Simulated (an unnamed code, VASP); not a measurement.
# YBTe: VASP beside the unnamed code

File POSCAR:

```
YBTe
1.0
    3.6927530000      0.0000000000      0.0000000000
    0.0000000000      3.6927530000      0.0000000000
    0.0000000000      0.0000000000      9.7903230000
Y B Te
2 2 2
Direct
    0.0000000000      0.5000000000      0.2170000000
    0.5000000000      0.0000000000      0.7830000000
    0.0000000000      0.0000000000      0.0000000000
    0.5000000000      0.5000000000      0.0000000000
    0.0000000000      0.5000000000      0.6450000000
    0.5000000000      0.0000000000      0.3550000000
```

INCAR.step1

```
SYSTEM = YBTe
PREC = Accurate ; ENCUT = 520
ISMEAR = -1 ; SIGMA = 0.1
LREAL = .False. ; LASPH = .True.
NELM = 60 ; NBANDS = 29
GGA = PE ; ALGO = Normal
EDIFF = 1E-4 ; LWAVE = .True.
LCHARG = .False.
```

File INCAR.step2:

```
SYSTEM = YBTe
PREC = Accurate ; ENCUT = 520
EDIFF = 1E-6 ; ISMEAR = -1
SIGMA = 0.1 ; LREAL = .False.
LASPH = .True. ; NELM = 60
ALGO = Normal ; ISIF = 2
LWAVE = .False. ; LCHARG = .True.
METAGGA = R2SCAN ; LMIXTAU = .True.
LELF = .True. ; LVHAR = .True.
NBANDS = 29 ; ISTART = 1
```

File KPOINTS:

```
Automatic mesh
0
Gamma
  9 9 4
  0 0 0
```

Input for the unnamed code:

```yaml
crystal:
  lattice:
    - [3.692753, 0.0, 0.0]
    - [0.0, 3.692753, 0.0]
    - [0.0, 0.0, 9.790323]
  atoms:
    - { symbol: "Y", position: [0.0, 0.5, 0.217] }
    - { symbol: "Y", position: [0.5, 0.0, 0.783] }
    - { symbol: B, position: [0.0, 0.0, 0.0] }
    - { symbol: B, position: [0.5, 0.5, 0.0] }
    - { symbol: Te, position: [0.0, 0.5, 0.645] }
    - { symbol: Te, position: [0.5, 0.0, 0.355] }
  symmetry: { tolerance: 0.0003 }
kpoints:
  mp_grid: { grid: [9, 9, 4], shift: [0, 0, 0] }
  band_path:
    path:
      - [0.0, 0.0, 0.0]
      - [0.0, 0.5, 0.0]
      - [0.5, 0.5, 0.0]
      - [0.0, 0.0, 0.0]
      - [0.0, 0.0, 0.5]
      - [0.0, 0.5, 0.5]
      - [0.5, 0.5, 0.5]
      - [0.0, 0.0, 0.5]
      - [0.0, 0.5, 0.0]
      - [0.0, 0.5, 0.5]
      - [0.5, 0.5, 0.0]
    npoints: 6
magnetization:
  spin_polarized: false
scf:
  occupations: { method: fermi_dirac }
  lower_state_search: "off"
  max_iter: 200
hamiltonian:
  pseudopotentials: { kind: paw }
  xc: r2scan
basis:
  ecutwfc: 500
  fft_grid_basis: typed
output:
  forces: true
  stress: true
  eigenvalues: true
  bader: true
  populations: true
  elf: true
  write_potential: true
  volumetric_format: npy
  dos:
    e_range: [-12, 8]
    de: 0.05
    projected: { site_lists: { B: [B], Te: [Te], "Y": ["Y"] } }
checkpoint:
  read: saved_state
```

The cell was built by a generator and needn't be a form met in nature.

Alike in both runs: task single point; functional r2SCAN; k mesh 9 × 9 × 4; no spin polarisation.

|  | VASP | unnamed code |
| --- | --- | --- |
| version | VASP 6.6.1 | unnamed code |
| potentials or method | VASP PAW PBE potentials, release 64 (Y_sv, B, Te) | PAW plane waves |
| plane-wave cutoff (eV) | 520 | 500 |
| occupations | fermi-dirac, width 0.1 eV | fermi-dirac |
| valence electrons in the cell | 40 | 60 |

The unnamed code gave:

| Property | Result |
| --- | --- |
| pressure (GPa) | 4.6 |
| largest component of the traceless stress (GPa) | 3.41 |
| rms of the force components (eV/Å) | 0.433 |

Which values does VASP return?

Pressure (GPa): 4.7; largest component of the traceless stress (GPa): 3.47; rms of the force components (eV/Å): 0.436.

Atom by atom the forces differ by 0.003 eV/Å (rms over components). The two sets of potentials don't hold the same shells in valence.

Caveats: the PAW data sets were made with another functional, which shifts forces and pressure a little (VASP). The runs have no spin-orbit coupling, so splittings on Te are missing.
